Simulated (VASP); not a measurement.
**Interfaces in ZrC/BP/ZrC**

Wanted: work functions of both faces and the states inside the barrier.

Program: VASP 6.6.1. Level of theory: PBE; plane waves and PAW (C, Zr_sv, P, B). Results are calculated unless marked as measured.

Most raw output is cut from this account.

### 1. The starting structure

The cell holds 14 atoms: 4 C, 4 Zr, 3 P and 3 B. Cell: a = 3.330 Å, b = 3.330 Å, c = 35.435 Å, α = 90.0°, β = 90.0°, γ = 120.0°. It derives from  (ZrC/BP/ZrC). Vacuum lies along c.

### 2. Relaxing the slab

All atoms relax at the fixed cell.

INCAR

```
SYSTEM = Zr4B3P3C4
PREC = Normal
ENCUT = 400
EDIFF = 1E-05
NELM = 120
ISMEAR = -1
SIGMA = 0.1
LREAL = Auto
ALGO = Fast
GGA = PE
NBANDS = 58
LORBIT = 11
LWAVE = .FALSE.
LCHARG = .FALSE.
KPAR = 4
IBRION = 2
NSW = 60
ISIF = 2
EDIFFG = -0.03
POTIM = 0.4
MAXMIX = 40
IDIPOL = 3
LDIPOL = .TRUE.
DIPOL = 0.5 0.5 0.501
```

POSCAR

```
Zr4B3P3C4
1.0
    3.3300000000      0.0000000000      0.0000000000
   -1.6650000000      2.8838645946      0.0000000000
    0.0000000000      0.0000000000     35.4345095304
C Zr P B
4 4 3 3
Direct
    0.0000000000      0.0000000000      0.2257686111
    0.6666666700      0.3333333300      0.3025183703
    0.3333333300      0.6666666700      0.6974816297
    0.0000000000      0.0000000000      0.7742313889
    0.3333333300      0.6666666700      0.2641434907
    0.0000000000      0.0000000000      0.3408932499
    0.0000000000      0.0000000000      0.6591067501
    0.6666666700      0.3333333300      0.7358565093
    0.0000000000      0.0000000000      0.4218877391
    0.3333333300      0.6666666700      0.4942056810
    0.6666666700      0.3333333300      0.5665236230
    0.3333333300      0.6666666700      0.4399672246
    0.6666666700      0.3333333300      0.5122851665
    0.0000000000      0.0000000000      0.5846031084
```

KPOINTS

```
Automatic mesh
0
Gamma
9 9 1
0 0 0
```

The projector-augmented-wave data sets are C, Zr_sv, P and B (PBE family, release 64).

On the command line:

```sh
mpirun -np 4 vasp_std
```

It took 18 min on 4 MPI ranks of AMD EPYC 7R43, shared host; peak memory 1.1 GiB; 72 min of CPU time.

The run keeps the 6 symmetry operations of its start, so it cannot find a distortion of lower symmetry.

Step by step (22 of 30):

```tsv
step	energy less that of the first step (eV)	largest force (eV/Å)
1	0.0000	2.0270
2	-0.8036	1.6027
4	-2.0206	0.7833
5	-2.0206	0.7841
7	-2.1477	0.5491
8	-2.1725	0.2429
9	-2.1735	0.2560
11	-2.2510	0.3269
12	-2.2215	0.7765
13	-2.2606	0.4242
15	-2.3127	0.3658
16	-2.2935	1.0256
18	-2.3463	0.2417
19	-2.3607	0.5260
20	-2.3799	0.3408
22	-2.3895	0.1609
23	-2.3929	0.0690
24	-2.3930	0.0791
26	-2.3936	0.0475
27	-2.3936	0.0614
29	-2.3945	0.0512
30	-2.3948	0.0292
```

The atoms that moved most (Å):

```tsv
atom	dx	dy	dz	length
C4	0.000	0.000	-0.692	0.692
C1	0.000	0.000	0.655	0.655
C3	0.000	0.000	-0.567	0.567
C2	0.000	0.000	0.527	0.527
Zr7	0.000	0.000	-0.170	0.170
Zr8	0.000	0.000	-0.160	0.160
P11	0.000	0.000	0.151	0.151
Zr6	0.000	0.000	0.119	0.119
```

The relaxed structure:

```cif
data_structure
_symmetry_space_group_name_H-M 'P 1'
_symmetry_Int_Tables_number 1
_cell_length_a 3.3300
_cell_length_b 3.3300
_cell_length_c 35.4345
_cell_angle_alpha 90.000
_cell_angle_beta 90.000
_cell_angle_gamma 120.000
_cell_volume 340.29
loop_
_atom_site_label
_atom_site_type_symbol
_atom_site_fract_x
_atom_site_fract_y
_atom_site_fract_z
_atom_site_occupancy
C1 C 0.00000 0.00000 0.24424 1
C2 C 0.66667 0.33333 0.31739 1
C3 C 0.33333 0.66667 0.68148 1
C4 C 0.00000 0.00000 0.75471 1
Zr5 Zr 0.33333 0.66667 0.26723 1
Zr6 Zr 0.00000 0.00000 0.34426 1
Zr7 Zr 0.00000 0.00000 0.65432 1
Zr8 Zr 0.66667 0.33333 0.73134 1
P9 P 0.00000 0.00000 0.42156 1
P10 P 0.33333 0.66667 0.49589 1
P11 P 0.66667 0.33333 0.57078 1
B12 B 0.33333 0.66667 0.43944 1
B13 B 0.66667 0.33333 0.51275 1
B14 B 0.00000 0.00000 0.58411 1
```

This step gave:

| Property | Result |
| --- | --- |
| electronic cycles | 329 |
| electrons | 88 |
| free energy (TOTEN) | -106.5501 eV |
| energy at zero smearing | -106.4426 eV |
| Fermi energy | 1.552 eV |
| metallic | yes |
| dipole moment | 0, 0, 0.001806 e·Å |

The run ended after 30 ionic steps, 2.395 eV below its first step, once the forces on the free atoms met EDIFFG = -0.03.

### 3. Vacuum level and density of states

A static run writes the electrostatic potential without exchange and correlation (LVHAR), which is flat in the vacuum and gives the level to count from. The dipole correction cancels the field that unlike faces would set up across the vacuum.

INCAR

```
SYSTEM = Zr4B3P3C4
PREC = Normal
ENCUT = 400
EDIFF = 1E-06
NELM = 120
ISMEAR = -1
SIGMA = 0.1
LREAL = Auto
ALGO = Fast
GGA = PE
NBANDS = 76
LORBIT = 11
LWAVE = .FALSE.
LCHARG = .TRUE.
IDIPOL = 3
LDIPOL = .TRUE.
DIPOL = 0.5 0.5 0.501
LVHAR = .TRUE.
LVACPOTAV = .TRUE.
LELF = .TRUE.
NEDOS = 1500
```

POSCAR

```
Zr4B3P3C4
1.0
    3.3300000000      0.0000000000      0.0000000000
   -1.6650000000      2.8838645946      0.0000000000
    0.0000000000      0.0000000000     35.4345095304
C Zr P B
4 4 3 3
Direct
    0.0000000000      0.0000000000      0.2442423221
    0.6666666700      0.3333333300      0.3173891738
    0.3333333300      0.6666666700      0.6814764092
    0.0000000000      0.0000000000      0.7547115175
    0.3333333300      0.6666666700      0.2672271869
    0.0000000000      0.0000000000      0.3442564358
    0.0000000000      0.0000000000      0.6543161878
    0.6666666700      0.3333333300      0.7313394889
    0.0000000000      0.0000000000      0.4215552284
    0.3333333300      0.6666666700      0.4958910164
    0.6666666700      0.3333333300      0.5707789406
    0.3333333300      0.6666666700      0.4394366860
    0.6666666700      0.3333333300      0.5127450326
    0.0000000000      0.0000000000      0.5841069168
```

KPOINTS is that of step 2.

On the command line:

```sh
mpirun -np 4 vasp_std
```

Elapsed: 2 min, on 4 MPI ranks; peak memory 0.54 GiB.

Numbers from this step:

```
electronic cycles                          : 35
Fermi energy                               : 1.553 eV
DOS at the Fermi level                     : 6.670 states/eV/cell
dipole moment                              : 0, 0, 0.001858 e·Å
vacuum levels                              : 7.738, 7.705 eV
work functions of the upper and lower face : 6.185, 6.152 eV
```

The density of states has structure finer than the step of the table below, so its rows give means over 1 eV, whole bins alone (the curve runs from -12.0 to 7.99 eV). Peaks (eV: height): total -2.0: 11.6, 4.1: 12.1, 5.5: 10.6, 7.1: 10.3; C s -9.4: 2.35, -8.0: 2.47; C p -3.6: 1.19, -2.0: 2.52, -0.5: 2.10, 7.1: 0.795; Zr d -2.0: 2.74, -0.5: 2.48, 4.1: 5.74, 7.1: 3.12; P s -11.6: 1.17, -11.1: 0.948, -10.4: 0.829, 3.5: 0.245.

Table of density of states by energy, zero at the Fermi level; means over each step; 7 of 8 lines; values in states/eV/cell:

```tsv
energy (eV)	total	C s	C p	Zr d	P s	P p	B s
-11	1.69	0.0176	9.3e-5	0.00266	0.722	0.0229	0.131
-10	2.56	0.702	0.00368	0.0971	0.408	0.00875	0.0238
-9	2.92	1.26	0.00890	0.288	0.00322	0.00606	0.00630
-8	5.07	1.51	0.0226	0.358	0.0597	0.325	0.447
-7	2.15	0.0155	5.6e-4	0.0133	0.150	0.386	0.420
-6	1.11	4.5e-4	2.6e-4	0.00534	0.0826	0.232	0.121
-5	2.91	0.00377	0.0125	0.0369	0.0943	0.651	0.144
-4	6.26	0.0468	0.620	0.681	0.0546	0.815	0.0936
-3	8.07	0.0276	1.18	1.39	0.0420	0.821	0.0606
-2	10.2	0.0149	1.95	2.16	0.0311	0.753	0.0375
-1	5.35	0.0201	1.03	1.27	0.0138	0.386	0.0218
0	6.37	0.0289	1.49	1.29	0.0101	0.132	0.0288
1	3.79	0.0132	0.316	1.25	0.0241	0.0629	0.0366
2	4.40	0.00554	0.368	1.80	0.0527	0.0856	0.0574
3	5.50	0.0142	0.332	1.88	0.147	0.173	0.154
4	9.53	0.0478	0.548	4.14	0.179	0.319	0.158
5	9.77	0.0658	0.551	3.71	0.161	0.566	0.183
6	8.03	0.0535	0.460	2.65	0.115	0.526	0.168
7	9.34	0.199	0.649	2.69	0.119	0.481	0.197
```

The planar average of the electrostatic potential oscillates, so the rows of the table below give means over windows of 2 Å about each position, cut where the curve ends. Its maxima inside the range that stand out by 2 % of the span (Å: eV): 10.5: -1.17, 13.8: 1.90, 16.4: 1.39, 19.1: 1.45, 21.7: 1.78, 24.8: -0.985. Its minima: 9.4: -16.5, 12.2: -17.1, 15.1: -15.9, 17.7: -16.5, 20.3: -17.5, 23.2: -16.9, 26.0: -16.5.

Zero at the Fermi level. Planar average of the electrostatic potential against height; means over each step:

```tsv
height (Å)	planar average of the electrostatic potential (eV)
0	6.16
2	6.16
4	6.16
6	6.13
8	-0.656
10	-9.44
12	-12.5
14	-3.53
16	-5.02
18	-8.67
20	-8.34
22	-3.91
24	-9.49
26	-11.6
28	4.20
30	6.18
32	6.19
34	6.19
```

Density of states in the PAW spheres, an atom over height of the layer and energy from the Fermi level.

Values in states/eV, 22 rows by 14 columns, each cell a mean:
```
0.25 0.13 0.04 0.32 0.02 0.06 0.04 0.09 0.04 0.09 0.17 0.03 0.15 0.31
0.71 0.43 0.06 0.25 0.03 0.04 0.05 0.13 0.06 0.22 0.33 0.09 0.49 0.83
0.82 0.69 0.12 0.38 0.05 0.04 0.07 0.11 0.09 0.46 0.70 0.20 0.71 0.87
0.57 0.56 0.11 0.27 0.08 0.06 0.06 0.07 0.04 0.19 0.35 0.13 0.48 0.49
0.31 0.36 0.08 0.21 0.24 0.12 0.15 0.08 0.05 0.08 0.14 0.08 0.31 0.27
0.34 0.43 0.18 0.33 0.64 0.28 0.30 0.18 0.11 0.15 0.19 0.18 0.43 0.34
0.56 0.79 0.42 0.46 0.36 0.20 0.20 0.16 0.14 0.13 0.59 0.65 0.89 0.58
0.28 0.61 0.79 0.76 0.25 0.21 0.21 0.19 0.20 0.17 0.73 0.79 0.69 0.29
0.16 0.48 0.70 0.70 0.26 0.23 0.22 0.20 0.23 0.18 0.59 0.57 0.42 0.15
0.07 0.21 0.41 0.46 0.35 0.31 0.31 0.27 0.36 0.26 0.40 0.35 0.18 0.06
0.07 0.18 0.43 0.51 0.24 0.22 0.30 0.26 0.36 0.23 0.57 0.49 0.23 0.10
0.07 0.17 0.42 0.52 0.27 0.26 0.33 0.28 0.36 0.24 0.37 0.29 0.13 0.06
0.02 0.06 0.15 0.21 0.21 0.21 0.29 0.24 0.30 0.21 0.11 0.07 0.03 0.01
0.00 0.01 0.02 0.04 0.25 0.24 0.30 0.26 0.31 0.20 0.04 0.01 0.00 0.00
0.00 0.00 0.01 0.03 0.24 0.23 0.29 0.22 0.25 0.17 0.03 0.00 0.00 0.00
0.00 0.00 0.00 0.01 0.11 0.09 0.15 0.11 0.17 0.12 0.01 0.00 0.00 0.00
0.00 0.00 0.00 0.00 0.07 0.07 0.10 0.07 0.17 0.13 0.00 0.00 0.00 0.00
0.00 0.00 0.00 0.00 0.09 0.08 0.09 0.07 0.09 0.08 0.00 0.00 0.00 0.00
0.00 0.00 0.00 0.00 0.09 0.11 0.09 0.08 0.12 0.10 0.01 0.00 0.00 0.00
0.00 0.00 0.00 0.01 0.19 0.25 0.24 0.23 0.22 0.18 0.02 0.00 0.00 0.00
0.04 0.02 0.00 0.01 0.18 0.27 0.21 0.23 0.21 0.21 0.01 0.00 0.02 0.04
0.70 0.29 0.02 0.01 0.10 0.16 0.23 0.34 0.24 0.29 0.03 0.03 0.28 0.69
```
Columns: height of the layer (Å) from 8.7 to 26.7 (not evenly spaced); rows upwards: energy from the Fermi level (eV) from -7.9 to 0.5.

Valence density in the ca plane at fractional y = 0.000, with atoms of C and Zr and P and B within 0.2 Å of it. It is the smooth field of the valence electrons, not physical close to the nuclei.

Ten steps, logarithmic in the rise over the least value, from '0' (0.0 e/Å³) to '9' (5.5 e/Å³), each cell a mean:
```
54211111112345555458998632235677531000000000
53222232212345544336786432234566421000000000
43223444322344443223554433334444310000000000
33334555433344432112334443345432210000000000
33334555433344432112234443345432110000000000
43233454332344432222344443344443210000000000
43222333222345543335665433234555421000000000
53211222112345554447998532234676531000000000
54211111111345455458999632235677631000000000
```
Columns run along c (16.0 Å, from fractional 0.44 to 0.89 of the cell), rows up along a (3.3 Å). Atoms in or near the plane, at fractional coordinates: C at (0.75, 0.00), Zr at (0.65, 0.00), B at (0.58, 0.00).

Electrostatic potential energy in the ca plane at fractional y = 0.000, with atoms of C and Zr and P and B within 0.2 Å of it. With pseudopotentials it is smooth inside the atoms' cores, unlike the true potential.

Ten even steps from '0' (-59 eV) to '9' (8 eV), each cell a mean:
```
99999999999999999997333899986200048871003899
99999999999999999999767899998521368986347899
99999999999999999999988888998876789998888999
99999999999999999999987678899888899999988999
99999999999999999999987668899998899999988999
99999999999999999999988778999888889999888999
99999999999999999999888889998644578987668999
99999999999999999998535899987300158873015899
99999999999999999997373799986100048860002799
```
Columns run along c (16.0 Å, from fractional 0.03 to 0.48 of the cell; values clipped at the 3rd and 97th percentile), rows up along a (3.3 Å). Atoms in or near the plane, at fractional coordinates: C at (0.24, 0.00), Zr at (0.34, 0.00), P at (0.42, 0.00).

ELF in the ca plane at fractional y = 0.000, with atoms of C and Zr and P and B within 0.2 Å of it. It is the smooth field of the valence electrons, not physical close to the nuclei.

Ten even steps from '0' (0.00) to '9' (0.94), each cell a mean:
```
00000000000000003678646753113788853898457620
00000000000000001368887531221467622788788620
00000000000000001556764211254323201456787522
00000000000000000011111221267642111123566433
00000000000000000000001331367753110012455334
00000000000000130134432211256422101235677422
00000000000000022367886421232246412677888621
00000000000000023578777742112688843898567620
00000000000000001467314763103887853897236630
```
Columns run along c (16.0 Å, from fractional 0.03 to 0.48 of the cell), rows up along a (3.3 Å). Atoms in or near the plane, at fractional coordinates: C at (0.24, 0.00), Zr at (0.34, 0.00), P at (0.42, 0.00).

The map of layer states is cut here 0.5 eV above the Fermi level, so it leaves out the states above that.

The vacuum level lies 6.19 eV above the Fermi level at the upper face; the two faces differ by 0.03 eV, the step that the slab's dipole of 0.002 e·Å makes.

The program found no field-free point at its default tolerance, but its printed level agrees with the flat part of the planar average.

On this mesh the fine structure of the density of states is sampling noise, and high empty states may be cut by the number of bands.

### 4. Derived quantities

This step: slab, PBE; plane waves and PAW (VASP 6.6.1).

This step runs nothing: it gathers the runs above.

### 5. Summary of results

```
work function of the clean slab : 6.19 eV
work function of the lower face : 6.15 eV
```

In words: The work function is 6.19 eV at the upper face and 6.15 eV at the lower. At the Fermi level the layers hold between 0.029 and 0.83 states/eV an atom; the least lies at a height of 14.9 Å. The atom that ends on top (C) moved inwards by 0.69 Å, counted from the mean of all atoms. The cell in the plane was kept as given and was not relaxed here.

[Lines on the potential files, build, host, timing and source positions are cut from VASP's logs without a mark.]

[Logs are printed without paths, hosts, clocks, repeated set-up lines and the standing remarks that a program may print on its own settings, such as how far it seeks lower states.]

[Hosts, paths, dates, database ids (printed as entryN), source tags and the programs' standing remarks are cut or masked in the printed files.]

[Runs that stopped without an error message from VASP are left out.]

[In band tables of VASP the shares of atoms and orbitals are scaled to a sum of 1 inside the atoms' spheres.]
